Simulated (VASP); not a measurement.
An input for the unnamed code (written as the equivalent of a VASP run, and not itself run):

Unnamed-code input:
```yaml
crystal:
  lattice:
    - [0.0000000, 2.8878757, 2.8878757]
    - [2.8878757, 0.0000000, 2.8878757]
    - [2.8878757, 2.8878757, 0.0000000]
  atoms:
    - { symbol: Ag, position: [0.0000000, 0.0000000, 1.0000000] }
    - { symbol: Br, position: [0.5000000, 0.5000000, 0.5000000] }
kpoints:
  mp_grid: { grid: [7, 7, 7] }
hamiltonian:
  xc: r2scan
  pseudopotentials: { kind: paw }
scf:
  occupations: { method: gaussian, width: 0.05 }
  max_iter: 100
relax:
  max_steps: 30
  f_tol: 0.001
output: { forces: true, stress: true, eigenvalues: true }
```

Translate this input to VASP (INCAR, KPOINTS, POSCAR, choice of POTCAR).

One answer among several that fit: 
### KPOINTS
```
Automatic mesh
0
Gamma
7 7 7
0 0 0
```

**INCAR**
```
ALGO = Normal
EDIFF = 1E-8
EDIFFG = -0.001
ENCUT = 400
IBRION = 1
ISIF = 2
ISMEAR = 0
LASPH = T
LCHARG = F
LMAXMIX = 4
LMIXTAU = T
LREAL = F
LWAVE = F
METAGGA = R2SCAN
NELM = 100
NSW = 30
PREC = Accurate
SIGMA = 0.05
SYSTEM = AgBr
```

**POSCAR**
```
AgBr
1
   -0.0000000000     2.8878757119     2.8878757119
    2.8878757119    -0.0000000000     2.8878757119
    2.8878757119     2.8878757119    -0.0000000000
Ag Br
1 1
Direct
  0.0000000000   0.0000000000   1.0000000000
  0.5000000000   0.5000000000   0.5000000000
```

POTCAR, in this order: Ag Br (PBE.64 set). Program: vasp_std.

Limits of the translation: each code has its own PAW files, so the cut-off isn't converted (ENCUT is set for VASP's; basis.ecutwfc is left out, and the unnamed code then takes the one that its files recommend); the unnamed code stops its SCF on the density residual and VASP on the energy change (EDIFF).

The compound is AgBr in the rock salt structure. It was relaxed first. The start is the result of an earlier pass.
